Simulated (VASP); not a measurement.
# Sc36F in VASP: single point with PBEsol

Aim: the single point of Sc36F with PBEsol.

All numbers are computed with VASP 6.6.1; they aren't measurements. Logs are shortened: lines on timing, memory, paths and dates and some standing lists are left out, and cuts for length are marked.

### 1 The cell of the first run

The cell holds a slab with vacuum, 37 atoms: a = 9.930 Å, b = 9.930 Å, c = 26.848 Å, α = 90.00°, β = 90.00°, γ = 60.00°.

### 2 Single point, PBEsol

INCAR reads:

```
SYSTEM = Sc36F
PREC     = Accurate       ! precision mode
ENCUT    = 520            ! plane-wave cutoff, eV
EDIFF    = 1E-6           ! SCF threshold, eV
ISMEAR   = -1             ! smearing method
SIGMA    = 0.1            ! smearing width, eV
LREAL    = Auto         
LASPH    = .TRUE.         ! aspherical terms in the spheres
NELM     = 80             ! most SCF steps
ALGO     = Normal         ! electronic algorithm
ISIF     = 2              ! what is computed and relaxed
LWAVE    = .FALSE.        ! write WAVECAR
LCHARG   = .FALSE.        ! write CHGCAR
LDIPOL   = .TRUE.       
IDIPOL   = 3            
DIPOL    = 0.5 0.5 0.484
GGA      = PS             ! functional
NBANDS   = 226            ! bands
KPAR     = 4
```

KPOINTS reads:

```
regular mesh
0
G
  4 4 1
  0 0 0
```

POSCAR reads:

```
Sc36F
1.0
    9.9300000000      0.0000000000      0.0000000000
    4.9650000000      8.5996322595      0.0000000000
    0.0000000000      0.0000000000     26.8484231482
Sc F
36 1
Direct
    0.2222222222      0.2222222222      0.3352152173
    0.0000000000      0.0000000000      0.4334731294
    0.2217552310      0.2217552310      0.5295423793
    0.0031223498      0.0031223498      0.6227809314
    0.2222222222      0.5555555556      0.3352152173
    0.0000000000      0.3333333333      0.4334731294
    0.2217329973      0.5558001680      0.5275807959
    0.0031223498      0.3270886337      0.6227809314
    0.2222222222      0.8888888889      0.3352152173
    0.0000000000      0.6666666667      0.4334731294
    0.2217552310      0.8898228713      0.5295423793
    0.0013543391      0.6659894971      0.6200146898
    0.5555555556      0.2222222222      0.3352152173
    0.3333333333      0.0000000000      0.4334731294
    0.5558001680      0.2217329973      0.5275807959
    0.3270886337      0.0031223498      0.6227809314
    0.5555555556      0.5555555556      0.3352152173
    0.3333333333      0.3333333333      0.4334731294
    0.5558001680      0.5558001680      0.5275807959
    0.3350269396      0.3350269396      0.6174836771
    0.5555555556      0.8888888889      0.3352152173
    0.3333333333      0.6666666667      0.4334731294
    0.5549503144      0.8891915095      0.5290458026
    0.3350269396      0.6632794541      0.6174836771
    0.8888888889      0.2222222222      0.3352152173
    0.6666666667      0.0000000000      0.4334731294
    0.8898228713      0.2217552310      0.5295423793
    0.6659894971      0.0013543391      0.6200146898
    0.8888888889      0.5555555556      0.3352152173
    0.6666666667      0.3333333333      0.4334731294
    0.8891915095      0.5549503144      0.5290458026
    0.6632794541      0.3350269396      0.6174836771
    0.8888888889      0.8888888889      0.3352152173
    0.6666666667      0.6666666667      0.4334731294
    0.8891915095      0.8891915095      0.5290458026
    0.6659894971      0.6659894971      0.6200146898
    0.1111111111      0.1111111111      0.6625417878
```

Potentials or basis: VASP PAW PBE potentials, release 64 (Sc_sv, F).

On the command line:

```bash
> cat potpaw_PBE.64/Sc_sv/POTCAR potpaw_PBE.64/F/POTCAR > POTCAR
> mpirun -np 4 vasp_std > vasp.out
```

OUTCAR:

```text
SYSTEM = Sc36F
   PREC = Accurate
   ENCUT = 520
   EDIFF = 1E-6
   ISMEAR = -1
   LREAL = Auto
   LASPH = .TRUE.
   NELM = 80
   ISIF = 2
   GGA = PS

 ion  position               nearest neighbor table
   1  0.222  0.222  0.335-  14 3.26  18 3.26   6 3.26   9 3.31  25 3.31  21 3.31  29 3.31   5 3.31
                            13 3.31
   2  0.000  0.000  0.433-  35 3.20  27 3.21  11 3.21  25 3.26  33 3.26   9 3.26   6 3.31  30 3.31
                            22 3.31  10 3.31  14 3.31  26 3.31
   3  0.222  0.222  0.530-  20 3.06  16 3.13   8 3.13  14 3.21   6 3.21  18 3.21  11 3.30  27 3.30
                            31 3.31  23 3.31   7 3.32  15 3.32
   4  0.003  0.003  0.623-  37 2.14  27 3.13  11 3.13  35 3.19   8 3.22  16 3.22  24 3.34  32 3.34
                            12 3.36  28 3.36
   5  0.222  0.556  0.335-  22 3.26  10 3.26  18 3.26   9 3.31  33 3.31  29 3.31   1 3.31  13 3.31
                            17 3.31
   6  0.000  0.333  0.433-  31 3.20  27 3.21   3 3.21  25 3.26   1 3.26  29 3.26   2 3.31  14 3.31
                            30 3.31  18 3.31  34 3.31  10 3.31
   7  0.222  0.556  0.528-  20 3.07  24 3.07  12 3.12  10 3.17  18 3.17  22 3.17  31 3.31  35 3.31
                            15 3.32  19 3.32   3 3.32  11 3.32
   8  0.003  0.327  0.623-  37 2.14  27 3.13   3 3.13  31 3.19  16 3.22   4 3.22  20 3.34  32 3.34
                            12 3.36  36 3.36
   9  0.222  0.889  0.335-  22 3.26  14 3.26   2 3.26   5 3.31   1 3.31  25 3.31  33 3.31  17 3.31
[... 40 lines left out ...]
                            25 3.31
  30  0.667  0.333  0.433-  19 3.17  15 3.17  27 3.21  25 3.26  13 3.26  17 3.26  26 3.31   2 3.31
                             6 3.31  22 3.31  34 3.31  18 3.31
  31  0.889  0.555  0.529-  12 3.11  36 3.11   8 3.19   6 3.20  10 3.20  34 3.20   3 3.31  27 3.31
                             7 3.31  19 3.31  35 3.32  23 3.32
  32  0.663  0.335  0.617-  27 3.06  19 3.07  15 3.07  24 3.26  20 3.26  28 3.30  36 3.30   4 3.34
                             8 3.34
  33  0.889  0.889  0.335-  10 3.26  26 3.26   2 3.26  29 3.31  13 3.31   5 3.31  25 3.31  21 3.31
                             9 3.31
  34  0.667  0.667  0.433-  19 3.17  23 3.20  31 3.20  21 3.26  29 3.26  17 3.26  26 3.31  10 3.31
                            14 3.31   6 3.31  30 3.31  22 3.31
  35  0.889  0.889  0.529-  12 3.11  28 3.11   4 3.19   2 3.20  10 3.20  26 3.20  27 3.31  11 3.31
                             7 3.31  15 3.31  31 3.32  23 3.32
  36  0.666  0.666  0.620-  23 3.11  31 3.11  19 3.12  32 3.30  24 3.30  28 3.33  12 3.33   8 3.36
                            16 3.36
  37  0.111  0.111  0.663-   8 2.14   4 2.14  16 2.14

  LATTYP: Found a hexagonal cell.
 ALAT       =     9.9299999999
 C/A-ratio  =     2.7037686957

  Lattice vectors:

 A1 = (  -4.9650000000,  -8.5996322595,   0.0000000000)
 A2 = (   9.9300000000,   0.0000000000,   0.0000000000)
 A3 = (   0.0000000000,   0.0000000000,  26.8484231482)

Analysis of symmetry for initial positions (statically):
=====================================================================
 Subroutine PRICEL returns:
 Original cell was already a primitive cell.

 Routine SETGRP: Setting up the symmetry group for a
 hexagonal supercell.

 Subroutine GETGRP returns: Found  6 space group operations
 (whereof  2 operations were pure point group operations)
 out of a pool of 24 trial point group operations.

The static configuration has the point symmetry C_1h.
 The point group associated with its full space group is C_3v.

Analysis of symmetry for dynamics (positions and initial velocities):
=====================================================================
 Subroutine PRICEL returns:
 Original cell was already a primitive cell.

 Routine SETGRP: Setting up the symmetry group for a
 hexagonal supercell.

 Subroutine GETGRP returns: Found  6 space group operations
 (whereof  2 operations were pure point group operations)
 out of a pool of 24 trial point group operations.

The dynamic configuration has the point symmetry C_1h.
 The point group associated with its full space group is C_3v.

 Subroutine INISYM returns: Found  6 space group operations
 (whereof  2 operations are pure point group operations),
 and found     1 'primitive' translations

----------------------------------------------------------------------------------------

                                     Primitive cell

  volume of cell :    2292.7036

[... 96 lines left out ...]

  Cartesian coordinates                     Fractional coordinates (reciprocal lattice)
     0.025176234 -0.014535505  0.000000000     0.250000000  0.000000000  0.000000000
     0.000000000  0.029071011  0.000000000     0.000000000  0.250000000  0.000000000
     0.000000000  0.000000000  0.037246135     0.000000000  0.000000000  1.000000000

  Length of vectors
     0.029071011  0.029071011  0.037246135

  Shift w.r.t. Gamma in fractional coordinates (k-lattice)
     0.000000000  0.000000000  0.000000000

 Subroutine IBZKPT returns following result:
 ===========================================

 Found      4 irreducible k-points:

 Following reciprocal coordinates:
            Coordinates               Weight
  0.000000  0.000000  0.000000      1.000000
  0.250000  0.000000  0.000000      6.000000
  0.500000  0.000000  0.000000      3.000000
  0.500000  0.250000  0.000000      6.000000
   k-points           NKPTS =      4   k-points in BZ     NKDIM =      4   number of bands    NBANDS=    226
   number of dos      NEDOS =    301   number of ions     NIONS =     37
   total plane-waves  NPLWV = ******
   dimension x,y,z NGX =    80 NGY =   80 NGZ =  200
   dimension x,y,z NGXF=   160 NGYF=  160 NGZF=  400
   ions per type =              36   1
   NGX,Y,Z   is equivalent  to a cutoff of  13.39, 13.39, 12.38 a.u.
   NGXF,Y,Z  is equivalent  to a cutoff of  26.79, 26.79, 24.77 a.u.
 SYSTEM =  Sc36F
   PREC   = accura    normal or accurate (medium, high low for compatibility)
   ISTART =      0    job   : 0-new  1-cont  2-samecut
   ICHARG =      2    charge: 1-file 2-atom 10-const
   ISPIN  =      1    spin polarized calculation?
   LNONCOLLINEAR =      F non collinear calculations
   LSORBIT =      F    spin-orbit coupling
   LASPH  =      T    aspherical Exc in radial PAW
   ENCUT  =  520.0 eV  38.22 Ry    6.18 a.u.  18.46 18.46 49.92*2*pi/ulx,y,z
   NELM   =     80;   NELMIN=  2; NELMDL= -5     # of ELM steps
   EDIFF  = 0.1E-05   stopping-criterion for ELM
   LREAL  =      T    real-space projection
   EDIFFG = 0.1E-04   stopping-criterion for IOM
   NSW    =      0    number of steps for IOM
   IBRION =     -1    ionic relax: 0-MD 1-quasi-New 2-CG
   NFREE  =      0    steps in history (QN), initial steepest desc. (CG)
   ISIF   =      2    stress and relaxation
   ISYM   =      2    0-nonsym 1-usesym 2-fastsym
   POTIM  = 0.5000    time-step for ionic-motion
   TEBEG  =    0.0;   TEEND  =   0.0 temperature during run
   PSTRESS=    0.0 pullay stress
   NELECT =     403.0000    total number of electrons
   NUPDOWN=      -1.0000    fix difference up-down
   EMIN   =  10.00;   EMAX   =-10.00  energy-range for DOS
   EFERMI =   0.00;   METHOD = LEGACY
   ISMEAR =    -1;   SIGMA  =   0.10  broadening in eV -4-tet -1-fermi 0-gaus
   EFERMI_NEDOS =   21; number of points for ismear=-14 and -15
   IALGO  =     38    algorithm
   IMIX   =      4    mixing-type and parameters
     AMIX     =   0.40;   BMIX     =  1.00
     AMIX_MAG =   1.60;   BMIX_MAG =  1.00
  volume/ion in A,a.u.               =      61.96       418.16
  Fermi-wavevector in a.u.,A,eV,Ry     =   0.917052  1.732977 11.442282  0.840984
  Thomas-Fermi vector in A             =   2.041977
   LORBIT       =      0    0 simple, 1 ext, 2 COOP (PROOUT), +10 PAW based schemes
   GGA     = PS    functional components
   LHFCALC =     F    Hartree Fock is set to
   AEXX    =    0.0000 exact exchange contribution
   IVDW    =     0    specifies the selected vdW correction
   LEPSILON=     F    determine dielectric tensor
   LRPA    =     F    only Hartree local field effects (RPA)
 non-spin polarized calculation
  energy-cutoff  :      520.00
  volume of cell :     2292.70
 maximum number of plane-waves:     61766
 NGX is ok and might be reduce to    80
   NGX = 37   NGY = 37   NGZ = 99

 dipolmoment           0.000000      0.000000      0.085801 electrons x Angstroem

 number of electron     403.0000017 magnetization

 dipolmoment           0.000000      0.000000     -0.103750 electrons x Angstroem

 Free energy of the ion-electron system (eV)
  ---------------------------------------------------
  ext. energy  EPLUGINS =         0.00000000
  ---------------------------------------------------
  free energy    TOTEN  =      -232.18227424 eV

  energy without entropy =     -229.43078349  energy(sigma->0) =     -230.80652887

 E-fermi :  -0.6475     XC(G=0):  -4.5765

 val. band max:       -0.6501591306   @ k =   0.5000   0.2500   0.0000
 cond. band min:      -0.6365433382   @ k =   0.5000   0.2500   0.0000
 fundamental gap:      0.0136157924
 Fermi energy:        -0.6475471478

 k-point     1 :       0.0000    0.0000    0.0000
  band No.  band energies     occupation
      1     -50.3071      2.00000
      2     -50.2829      2.00000
      3     -50.2829      2.00000
      4     -50.2828      2.00000
      5     -50.2806      2.00000
      6     -50.2806      2.00000
[... 853 lines left out ...]
    212      -0.4628      0.27225
    213      -0.4342      0.21170
 [bands above 213 left out]

------------------------ aborting loop because EDIFF is reached ----------------------------------------

 vacuum level on the upper side and lower side of the slab       (xc-potential included)        -0.144         0.063

  FORCE on cell =-STRESS in cart. coord.  units (eV):
  Direction    XX          YY          ZZ          XY          YZ          ZX
  --------------------------------------------------------------------------------------
  -------------------------------------------------------------------------------------
  Total      -15.2461347    -15.2461347     -8.9116640      0.0000000      0.0000000      0.0000000
  in kB      -10.6542387    -10.6542387     -6.2276109      0.0000000      0.0000000      0.0000000
  external PRESSURE =      -9.1786961 kB  Pullay stress =       0.0000000 kB

 VOLUME and BASIS-vectors are now :
 -----------------------------------------------------------------------------
  energy-cutoff  :      520.00
  volume of cell :     2292.70
      direct lattice vectors                 reciprocal lattice vectors
     9.930000000  0.000000000  0.000000000     0.100704935 -0.058142021  0.000000000
     4.965000000  8.599632259  0.000000000     0.000000000  0.116284042  0.000000000
     0.000000000  0.000000000 26.848423148     0.000000000  0.000000000  0.037246135

 POSITION                                       TOTAL-FORCE (eV/Angst)
 -----------------------------------------------------------------------------------
      3.31000      1.91103      9.00000         0.000007      0.000004      0.367932
      0.00000      0.00000     11.63807        -0.001013     -0.000585     -0.370594
      3.30304      1.90701     14.21738         0.004686      0.002706     -0.006661
      0.04651      0.02685     16.72069        -0.036876     -0.021290     -0.017293
      4.96500      4.77757      9.00000        -0.002646      0.001528      0.366441
      1.65500      2.86654     11.63807         0.000000      0.001170     -0.370594
[... 29 lines left out ...]
      9.91991      5.72726     16.64642        -0.001769     -0.001022      0.007568
      1.65500      0.95551     17.78820         0.000000      0.000000      0.055853
 -----------------------------------------------------------------------------------
    total drift:                               -0.000054     -0.000031     -0.007605

  FREE ENERGIE OF THE ION-ELECTRON SYSTEM (eV)
  ---------------------------------------------------
  free  energy   TOTEN  =      -232.1822742444 eV

  energy  without entropy=     -229.4307834890  energy(sigma->0) =     -230.80652887

 vacuum level on the upper side and lower side of the slab         2.795         3.007
```

Run time: 2.3 h. Hardware: 4 MPI ranks of Intel Xeon Platinum 8488C (Sapphire Rapids), shared host; peak memory 2.9 GiB.

Results:

```yaml
Free_energy: -232.1823 eV
Largest_force: 0.378 eV/Å
Band_gap_on_the_k_mesh: zero (an odd number of electrons rules out a gap without spin polarisation)
```

Forces in eV/Å, atoms in the order of the input:
```
Sc   0.000  0.000  0.368
Sc  -0.001 -0.001 -0.371
Sc   0.005  0.003 -0.007
Sc  -0.037 -0.021 -0.017
Sc  -0.003  0.002  0.366
Sc   0.000  0.001 -0.371
Sc  -0.002  0.001 -0.001
Sc   0.000  0.043 -0.017
Sc   0.000  0.000  0.368
Sc  -0.019  0.011 -0.367
Sc   0.000 -0.005 -0.007
Sc   0.002 -0.001  0.008
Sc   0.000 -0.003  0.366
Sc   0.001 -0.001 -0.371
Sc   0.000 -0.003 -0.001
Sc   0.037 -0.021 -0.017
Sc   0.003  0.002  0.366
Sc  -0.030 -0.017 -0.376
Sc   0.002  0.001 -0.001
Sc  -0.008 -0.005  0.009
Sc   0.001  0.000  0.365
Sc   0.000  0.035 -0.376
Sc   0.000  0.000  0.005
Sc   0.000  0.009  0.009
Sc   0.000  0.000  0.368
Sc   0.000 -0.022 -0.367
Sc  -0.005  0.003 -0.007
Sc   0.000  0.002  0.008
Sc   0.000  0.001  0.365
Sc   0.030 -0.017 -0.376
Sc   0.000  0.000  0.005
Sc   0.008 -0.005  0.009
Sc  -0.001  0.000  0.365
Sc   0.019  0.011 -0.367
Sc   0.000  0.000  0.005
Sc  -0.002 -0.001  0.008
F    0.000  0.000  0.056
```

Caveat: the PAW data sets were made with another functional, which shifts forces and pressure a little.
